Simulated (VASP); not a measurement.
## EuMg2Sb2: structure and properties in VASP

Wanted: the relaxed cell of EuMg2Sb2 and its properties. The steps: magnetic order: ferromagnetic, magnetic order: antiferromagnetic, q = (0, 0, 1/2), magnetic order: antiferromagnetic, q = (1/2, 1/2, 1/2), magnetic order: antiferromagnetic, q = (1/2, 1/2, 0), the orders side by side, full relaxation (PBEsol + U), second relaxation, density, ELF and potential (PBEsol + U) and bands along the symmetry lines (PBEsol + U). The start is a cell from a database of measured crystal structures.

Main program and level: VASP 6.6.1; PBEsol, DFT+U (Eu f 5 eV), spin-polarised from a ferromagnetic start (one magnetic atom a cell); plane waves and PAW (Eu, Mg, Sb), in the first sound run; inputs show where later runs differ.

**1. Set-up**

The structure is trigonal, space group P-3m1 (No. 164). The conventional cell has a = 4.695 Å, b = 4.695 Å, c = 7.724 Å, α = 90.00°, β = 90.00°, γ = 120.00°. Eu has 6 Sb at 3.34 Å nearest. Mg has 4 Sb at 2.86 to 2.92 Å nearest. Nearest to Sb lie 4 Mg at 2.86 to 2.92 Å and 3 Eu at 3.34 Å. Farther neighbours are not listed.

**2. Magnetic order: ferromagnetic**

The properties of a magnet depend on its order, so a few collinear patterns are compared first on the cell as listed, beginning with all moments parallel. PBEsol restores the gradient expansion of exchange and is tuned for the cells of solids. A Hubbard U penalises fractional filling of the localised shell, which semilocal functionals favour.

INCAR

```
SYSTEM = EuMg2Sb2
PREC = Accurate
ENCUT = 450
EDIFF = 1E-06
NELM = 150
ISMEAR = 1
SIGMA = 0.2
LREAL = .FALSE.
ALGO = Normal
GGA = PS
NBANDS = 29
ISPIN = 2
MAGMOM = 7 0 0 0 0
LDAU = .TRUE.
LDAUTYPE = 2
LDAUL = 3 -1 -1
LDAUU = 5 0 0
LDAUJ = 0 0 0
LDAUPRINT = 1
LASPH = .TRUE.
LMAXMIX = 6
AMIX = 0.2
BMIX = 1E-04
AMIX_MAG = 0.8
BMIX_MAG = 1E-04
LORBIT = 11
LWAVE = .FALSE.
LCHARG = .FALSE.
KPAR = 8
ISIF = 2
```

POSCAR

```
EuMg2Sb2
1.0
    4.6950000000      0.0000000000      0.0000000000
   -2.3475000000      4.0659892708      0.0000000000
    0.0000000000      0.0000000000      7.7240000000
Eu Mg Sb
1 2 2
Direct
    0.0000000000      0.0000000000      0.0000000000
    0.3333333333      0.6666666667      0.6308000000
    0.6666666667      0.3333333333      0.3692000000
    0.6666666667      0.3333333333      0.7471000000
    0.3333333333      0.6666666667      0.2529000000
```

KPOINTS

```
Automatic mesh
0
Gamma
6 6 3
0 0 0
```

PAW data sets: Eu, Mg and Sb (PBE family, release 64).

On the command line:

```bash
$ mpirun -np 8 vasp_std
```

The program printed:

```text
[banner, memory and clock lines left out]
running    8 mpi-ranks, on    1 nodes
 distrk:  each k-point on    1 cores,    8 groups
 distr:  one band on    1 cores,    1 groups

 POSCAR found type information on POSCAR EuMgSb
 POSCAR found :  3 types and       5 ions
|                                                                             |
|           W    W    AA    RRRRR   N    N  II  N    N   GGGG   !!!           |
|           W    W   A  A   R    R  NN   N  II  NN   N  G    G  !!!           |
|           W    W  A    A  R    R  N N  N  II  N N  N  G       !!!           |
|           W WW W  AAAAAA  RRRRR   N  N N  II  N  N N  G  GGG   !            |
|           WW  WW  A    A  R   R   N   NN  II  N   NN  G    G                |
|           W    W  A    A  R    R  N    N  II  N    N   GGGG   !!!           |
|                                                                             |
|     For optimal performance we recommend to set                             |
|       NCORE = 2 up to number-of-cores-per-socket                            |
|     NCORE specifies how many cores store one orbital (NPAR=cpu/NCORE).      |
|     This setting can greatly improve the performance of VASP for DFT.       |
|     The default, NCORE=1 might be grossly inefficient on modern             |
|     multi-core architectures or massively parallel machines. Do your        |
|     Unfortunately you need to use the default for GW and RPA                |
|     calculations (for HF NCORE is supported but not extensively tested      |
|     yet).                                                                   |
|                                                                             |

|                                                                             |
|               ----> ADVICE to this user running VASP <----                  |
|                                                                             |
|     You enforced a specific xc type in the INCAR file but a different       |
|     [... a line on the potential file left out ...]
|     I HOPE YOU KNOW WHAT YOU ARE DOING!                                     |
|                                                                             |

 LDA part: xc-table for (Slater+PW92), standard interpolation
 POSCAR, INCAR and KPOINTS ok, starting setup
 FFT: planning ... GRIDC
 FFT: planning ... GRID_SOFT
 FFT: planning ... GRID
 WAVECAR not read
 entering main loop
       N       E                     dE             d eps       ncg     rms          rms(c)
DAV:   1     0.184416650435E+03    0.18442E+03   -0.99744E+03  2735   0.256E+03
DAV:   2     0.130115552286E+02   -0.17141E+03   -0.14719E+03  2945   0.374E+02
DAV:   3    -0.190994636093E+02   -0.32111E+02   -0.31723E+02  2903   0.101E+02
DAV:   4    -0.224441372087E+02   -0.33447E+01   -0.33322E+01  3763   0.252E+01
DAV:   5    -0.226463354133E+02   -0.20220E+00   -0.20208E+00  3166   0.785E+00    0.322E+01
DAV:   6    -0.274851220914E+02   -0.48388E+01   -0.13372E+00  3236   0.143E+01    0.157E+01
DAV:   7    -0.273844481505E+02    0.10067E+00   -0.11048E+00  3512   0.231E+01    0.112E+01
DAV:   8    -0.273557075524E+02    0.28741E-01   -0.18629E-01  3528   0.876E+00    0.980E+00
DAV:   9    -0.273482847478E+02    0.74228E-02   -0.26629E-02  3336   0.110E+00    0.650E+00
DAV:  10    -0.273476815590E+02    0.60319E-03   -0.43593E-02  3065   0.361E+00    0.424E+00
DAV:  11    -0.273504939597E+02   -0.28124E-02   -0.10825E-02  3384   0.102E+00    0.818E-01
DAV:  12    -0.273481875601E+02    0.23064E-02   -0.56102E-03  3267   0.128E+00    0.324E-01
DAV:  13    -0.273479178581E+02    0.26970E-03   -0.98757E-04  3412   0.267E-01    0.221E-01
DAV:  14    -0.273478400798E+02    0.77778E-04   -0.31511E-04  3220   0.151E-01    0.149E-01
DAV:  15    -0.273478377317E+02    0.23481E-05   -0.43135E-05  3325   0.421E-02    0.879E-02
DAV:  16    -0.273478406621E+02   -0.29304E-05   -0.22183E-05  3302   0.653E-02    0.445E-02
DAV:  17    -0.273478378988E+02    0.27632E-05   -0.86547E-06  3304   0.325E-02    0.163E-02
DAV:  18    -0.273478377110E+02    0.18779E-06   -0.22448E-06  2013   0.141E-02
   1 F= -.27347838E+02 E0= -.27348265E+02  d E =0.128053E-02  mag=     7.0009
```

Elapsed: 28 s, on 8 MPI ranks of Intel Xeon 6975P-C (Granite Rapids), shared host; peak memory 2.7 GiB.

The logs omit lines about the potential files and the build; timing stands in the text.

Parts of OUTCAR (step 2):

```text
ion  position               nearest neighbor table
   1  0.000  0.000  0.000-   4 3.34   5 3.34   4 3.34   5 3.34   4 3.34   5 3.34
   2  0.333  0.667  0.631-   4 2.86   4 2.86   4 2.86   5 2.92   3 3.38   3 3.38   3 3.38
   3  0.667  0.333  0.369-   5 2.86   5 2.86   5 2.86   4 2.92   2 3.38   2 3.38   2 3.38
   4  0.667  0.333  0.747-   2 2.86   2 2.86   2 2.86   3 2.92   1 3.34   1 3.34   1 3.34
   5  0.333  0.667  0.253-   3 2.86   3 2.86   3 2.86   2 2.92   1 3.34   1 3.34   1 3.34

  LATTYP: Found a hexagonal cell.
 ALAT       =     4.6950000000
 C/A-ratio  =     1.6451544196

 Subroutine GETGRP returns: Found 12 space group operations
 (whereof 12 operations were pure point group operations)

The static configuration has the point symmetry D_3d.

 Found     17 irreducible k-points:

   k-points           NKPTS =     17   k-points in BZ     NKDIM =     17   number of bands    NBANDS=     29

   dimension x,y,z NGX =    32 NGY =   32 NGZ =   54
   dimension x,y,z NGXF=    64 NGYF=   64 NGZF=  108

   ENCUT  =  450.0 eV  33.07 Ry    5.75 a.u.   8.12  8.12 13.36*2*pi/ulx,y,z

   NELECT =      31.0000    total number of electrons

 k-points in reciprocal lattice and weights: Automatic mesh
   0.00000000  0.00000000  0.00000000       0.009
   0.16666667 -0.00000000  0.00000000       0.056
   0.33333333  0.00000000  0.00000000       0.056
   0.50000000 -0.00000000  0.00000000       0.028
   0.16666667  0.16666667  0.00000000       0.056
   0.33333333  0.16666667  0.00000000       0.111
   0.33333333  0.33333333  0.00000000       0.019
   0.00000000  0.00000000  0.33333333       0.019
   0.16666667 -0.00000000  0.33333333       0.056
[...]
-0.16666667  0.50000000  0.33333333       0.111
   0.33333333  0.33333333  0.33333333       0.037

atom =   1  type =  1  l = 3

 onsite density matrix

spin component  1

  0.9739  0.0000  0.0000 -0.0005 -0.0000  0.0000  0.0000
  0.0000  0.9738 -0.0000  0.0000  0.0013  0.0000  0.0000
  0.0000 -0.0000  0.9745  0.0000  0.0000  0.0013  0.0000
 -0.0005  0.0000  0.0000  0.9760 -0.0000  0.0000  0.0000
 -0.0000  0.0013  0.0000 -0.0000  0.9745  0.0000  0.0000
  0.0000  0.0000  0.0013  0.0000  0.0000  0.9738  0.0000
  0.0000  0.0000  0.0000  0.0000  0.0000  0.0000  0.9762

spin component  2

  0.0007  0.0000  0.0000  0.0007 -0.0000  0.0000 -0.0000
  0.0000  0.0014 -0.0000 -0.0000 -0.0003  0.0000 -0.0000
  0.0000 -0.0000  0.0006  0.0000  0.0000 -0.0003  0.0000
  0.0007 -0.0000  0.0000  0.0007  0.0000  0.0000 -0.0000
 -0.0000 -0.0003  0.0000  0.0000  0.0006 -0.0000  0.0000
  0.0000  0.0000 -0.0003  0.0000 -0.0000  0.0014 -0.0000
 -0.0000 -0.0000  0.0000 -0.0000  0.0000 -0.0000  0.0005

 occupancies and eigenvectors

  o =  0.0000  v =  0.0000  0.0000  0.0000  0.0000  0.0000  0.0000  0.0000 -0.6953  0.0000  0.0000  0.7188  0.0000 -0.0000  0.0000      0.0000  0.0000  0.0000  0.0000  0.0000  0.0000  0.0000  0.0000  0.0000  0.0000  0.0000  0.0000  0.0000  0.0000
  o =  0.0005  v =  0.0000  0.0000  0.0000  0.0000  0.0000  0.0000  0.0000  0.0000 -0.0000 -0.0000  0.0000 -0.0000 -0.0000  1.0000      0.0000  0.0000  0.0000  0.0000  0.0000  0.0000  0.0000  0.0000  0.0000  0.0000  0.0000  0.0000  0.0000  0.0000
  o =  0.0005  v =  0.0000  0.0000  0.0000  0.0000  0.0000  0.0000  0.0000 -0.0000  0.3447 -0.0000 -0.0000  0.9387 -0.0000  0.0000      0.0000  0.0000  0.0000  0.0000  0.0000  0.0000  0.0000  0.0000  0.0000  0.0000  0.0000  0.0000  0.0000  0.0000
  o =  0.0005  v =  0.0000  0.0000  0.0000  0.0000  0.0000  0.0000  0.0000 -0.0000  0.0000  0.9387 -0.0000  0.0000  0.3447  0.0000      0.0000  0.0000  0.0000  0.0000  0.0000  0.0000  0.0000  0.0000  0.0000  0.0000  0.0000  0.0000  0.0000  0.0000
  o =  0.0014  v =  0.0000  0.0000  0.0000  0.0000  0.0000  0.0000  0.0000 -0.7188  0.0000 -0.0000 -0.6953 -0.0000  0.0000  0.0000      0.0000  0.0000  0.0000  0.0000  0.0000  0.0000  0.0000  0.0000  0.0000  0.0000  0.0000  0.0000  0.0000  0.0000
  o =  0.0015  v =  0.0000  0.0000  0.0000  0.0000  0.0000  0.0000  0.0000 -0.0000  0.9387  0.0000 -0.0000 -0.3447 -0.0000 -0.0000      0.0000  0.0000  0.0000  0.0000  0.0000  0.0000  0.0000  0.0000  0.0000  0.0000  0.0000  0.0000  0.0000  0.0000
  o =  0.0015  v =  0.0000  0.0000  0.0000  0.0000  0.0000  0.0000  0.0000 -0.0000 -0.0000  0.3447 -0.0000  0.0000 -0.9387  0.0000      0.0000  0.0000  0.0000  0.0000  0.0000  0.0000  0.0000  0.0000  0.0000  0.0000  0.0000  0.0000  0.0000  0.0000
  o =  0.9728  v =  0.0000 -0.7933 -0.0000 -0.0000  0.6088  0.0000 -0.0000  0.0000  0.0000  0.0000  0.0000  0.0000  0.0000  0.0000      0.0000  0.0000  0.0000  0.0000  0.0000  0.0000  0.0000  0.0000  0.0000  0.0000  0.0000  0.0000  0.0000  0.0000
  o =  0.9728  v = -0.0000 -0.0000  0.6088  0.0000  0.0000 -0.7933 -0.0000  0.0000  0.0000  0.0000  0.0000  0.0000  0.0000  0.0000      0.0000  0.0000  0.0000  0.0000  0.0000  0.0000  0.0000  0.0000  0.0000  0.0000  0.0000  0.0000  0.0000  0.0000
  o =  0.9738  v =  0.9776  0.0000 -0.0000  0.2103 -0.0000 -0.0000 -0.0000  0.0000  0.0000  0.0000  0.0000  0.0000  0.0000  0.0000      0.0000  0.0000  0.0000  0.0000  0.0000  0.0000  0.0000  0.0000  0.0000  0.0000  0.0000  0.0000  0.0000  0.0000
  o =  0.9754  v =  0.0000 -0.6088  0.0000 -0.0000 -0.7933  0.0000  0.0000  0.0000  0.0000  0.0000  0.0000  0.0000  0.0000  0.0000      0.0000  0.0000  0.0000  0.0000  0.0000  0.0000  0.0000  0.0000  0.0000  0.0000  0.0000  0.0000  0.0000  0.0000
  o =  0.9754  v =  0.0000  0.0000  0.7933 -0.0000  0.0000  0.6088 -0.0000  0.0000  0.0000  0.0000  0.0000  0.0000  0.0000  0.0000      0.0000  0.0000  0.0000  0.0000  0.0000  0.0000  0.0000  0.0000  0.0000  0.0000  0.0000  0.0000  0.0000  0.0000
  o =  0.9761  v = -0.2103  0.0000  0.0000  0.9776  0.0000  0.0000 -0.0000  0.0000  0.0000  0.0000  0.0000  0.0000  0.0000  0.0000      0.0000  0.0000  0.0000  0.0000  0.0000  0.0000  0.0000  0.0000  0.0000  0.0000  0.0000  0.0000  0.0000  0.0000
  o =  0.9762  v = -0.0000  0.0000  0.0000  0.0000  0.0000  0.0000  1.0000  0.0000  0.0000  0.0000  0.0000  0.0000  0.0000  0.0000      0.0000  0.0000  0.0000  0.0000  0.0000  0.0000  0.0000  0.0000  0.0000  0.0000  0.0000  0.0000  0.0000  0.0000

 average (electrostatic) potential at core
       1 -37.1414       2 -37.8679       3 -37.8679       4 -87.6365       5 -87.6365

 E-fermi :   4.0887

 spin component 1
 k-point     1 :       0.0000    0.0000    0.0000
  band No.  band energies     occupation
    ...
     15       2.9035      1.00000
     16       2.9384      1.00000
     17       3.8053      1.03113
     18       3.8053      1.03113
     19       3.8583      1.03456
     20       5.1714     -0.00000
     21       5.1748     -0.00000
     22       5.6132     -0.00000
     23       5.9281     -0.00000
     24       5.9281     -0.00000
    ...

 k-point     2 :       0.1667   -0.0000    0.0000
  band No.  band energies     occupation
    ...
     15       2.9090      1.00000
     16       2.9540      1.00000
     17       3.0530      1.00000
     18       3.4189      1.00001
     19       3.4772      1.00007
     20       5.1978     -0.00000
     21       5.5705     -0.00000
     22       6.3608     -0.00000
     23       6.4256     -0.00000
     24       6.5640     -0.00000
    ...

 k-point     3 :       0.3333    0.0000    0.0000
  band No.  band energies     occupation
    ...
     15       2.9110      1.00000
     16       2.9271      1.00000
     17       2.9474      1.00000
     18       3.0219      1.00000
     19       3.0698      1.00000
     20       4.5003     -0.00661
     21       6.0443     -0.00000
     22       6.7565     -0.00000
     23       6.8545     -0.00000
     24       7.0718     -0.00000
    ...

 k-point     4 :       0.5000   -0.0000    0.0000
  band No.  band energies     occupation
    ...
     15       2.9083      1.00000
     16       2.9146      1.00000
     17       2.9147      1.00000
     18       2.9527      1.00000
     19       3.0320      1.00000
     20       4.2212      0.05395
     21       6.0666     -0.00000
     22       6.4113     -0.00000
     23       7.6281     -0.00000
     24       7.6595     -0.00000
    ...

 k-point     5 :       0.1667    0.1667    0.0000
  band No.  band energies     occupation
    ...
     15       2.9141      1.00000
     16       2.9443      1.00000
     17       2.9603      1.00000
     18       2.9717      1.00000
     19       3.2331      1.00000
     20       5.4172     -0.00000
     21       5.8191     -0.00000
     22       6.2870     -0.00000
     23       6.7129     -0.00000
     24       7.3243     -0.00000
    ...

 k-point     6 :       0.3333    0.1667    0.0000
  band No.  band energies     occupation
    ...
     15       2.9103      1.00000
     16       2.9155      1.00000
     17       2.9260      1.00000
     18       2.9360      1.00000
     19       2.9692      1.00000
     20       5.3558     -0.00000
     21       6.1349     -0.00000
     22       6.3383     -0.00000
     23       6.9033     -0.00000
     24       7.3820     -0.00000
    ...

  Total       -0.4380006     -0.4380006     -0.7492152     -0.0000000      0.0000000      0.0000000
  in kB       -4.7592791     -4.7592791     -8.1409117     -0.0000000      0.0000000      0.0000000
  external PRESSURE =      -5.8864900 kB  Pullay stress =       0.0000000 kB

  energy-cutoff  :      450.00
  volume of cell :      147.45
      direct lattice vectors                 reciprocal lattice vectors
     4.695000000  0.000000000  0.000000000     0.212992545  0.122971303  0.000000000
    -2.347500000  4.065989271  0.000000000     0.000000000  0.245942607  0.000000000
     0.000000000  0.000000000  7.724000000     0.000000000  0.000000000  0.129466598

 POSITION                                       TOTAL-FORCE (eV/Angst)
 -----------------------------------------------------------------------------------
      0.00000      0.00000      0.00000         0.000000      0.000000      0.000000
     -0.00000      2.71066      4.87230         0.000000     -0.000000     -0.028613
      2.34750      1.35533      2.85170        -0.000000      0.000000      0.028613
      2.34750      1.35533      5.77060         0.000000      0.000000      0.103687
     -0.00000      2.71066      1.95340         0.000000     -0.000000     -0.103687
 -----------------------------------------------------------------------------------
    total drift:                                0.000000      0.000000     -0.000000

  FREE ENERGIE OF THE ION-ELECTRON SYSTEM (eV)
  ---------------------------------------------------
  free  energy   TOTEN  =       -27.3478377110 eV

  energy  without entropy=      -27.3491182416  energy(sigma->0) =      -27.34826455

 total charge
# of ion       s       p       d       f       tot
--------------------------------------------------
    1        2.027   5.737   0.242   6.821  14.827
    2        0.177   0.133   0.021   0.000   0.330
    3        0.177   0.133   0.021   0.000   0.330
    4        1.113   1.436   0.009   0.000   2.557
    5        1.113   1.436   0.009   0.000   2.557
--------------------------------------------------
tot          4.605   8.874   0.302   6.821  20.602

 magnetization (x)
# of ion       s       p       d       f       tot
--------------------------------------------------
    1       -0.011  -0.104   0.048   6.810   6.742
    2       -0.002  -0.002  -0.000   0.000  -0.003
    3       -0.002  -0.002  -0.000   0.000  -0.003
    4       -0.004  -0.018   0.001   0.000  -0.021
    5       -0.004  -0.018   0.001   0.000  -0.021
--------------------------------------------------
tot         -0.022  -0.143   0.049   6.810   6.693

[... 6 further parts left out ...]
```

The gap is read on the k-mesh alone, so it is an upper bound where the band edges lie off the mesh. The gap is under twice the smearing width, so the edge states are partly filled and the run can't tell a small gap from a semimetal. The PAW data sets were made with PBE, which is usual practice but a small mismatch for other functionals. Methfessel-Paxton smearing is not meant for a cell with a gap.

Numbers from this step:

- SCF cycles: 18
- electrons: 31
- bands: 29
- irreducible k-points: 17
- symmetry operations: 12
- free energy (TOTEN): -27.35 eV
- energy at zero smearing: -27.35 eV
- Fermi energy: 4.089 eV
- pressure: -0.5886 GPa
- moment of the cell, from the last line of the log: 7.001 μB
- metallic: no
- valence top at k: 0, 0, 0
- conduction bottom at k: 0.5, 0, 0
- least direct gap at k: 0.5, 0, 0
- gap on the k-mesh: 0.3629 eV
- least direct gap on the k-mesh: 1.189 eV

Spin moment in the PAW sphere by atom:

| atom | spin moment in the PAW sphere (μB) |
| --- | --- |
| Eu1 | 6.74 |
| Mg2 | 0.00 |
| Mg3 | 0.00 |
| Sb4 | -0.02 |
| Sb5 | -0.02 |

Force by atom:

| atom | x (eV/Å) | y (eV/Å) | z (eV/Å) | size |
| --- | --- | --- | --- | --- |
| Eu1 | 0.000 | 0.000 | 0.000 | 0.000 |
| Mg2 | 0.000 | 0.000 | -0.029 | 0.029 |
| Mg3 | 0.000 | 0.000 | 0.029 | 0.029 |
| Sb4 | 0.000 | 0.000 | 0.104 | 0.104 |
| Sb5 | 0.000 | 0.000 | -0.104 | 0.104 |

The run ends ferromagnetic with a largest moment of 6.74 μB, and the mesh shows a gap of 0.36 eV.

[end of part 1 of 8]

[Lines on the potential files, build, host, timing and source positions are cut from VASP's logs without a mark.]

[Logs are printed without paths, hosts, clocks, repeated set-up lines and the standing remarks that a program may print on its own settings, such as how far it seeks lower states.]

[Hosts, paths, dates, database ids (printed as entryN), source tags and the programs' standing remarks are cut or masked in the printed files.]

[A measured line is paired with the nearest computed mode of its activity, which favours agreement.]

[In band tables of VASP the shares of atoms and orbitals are scaled to a sum of 1 inside the atoms' spheres.]
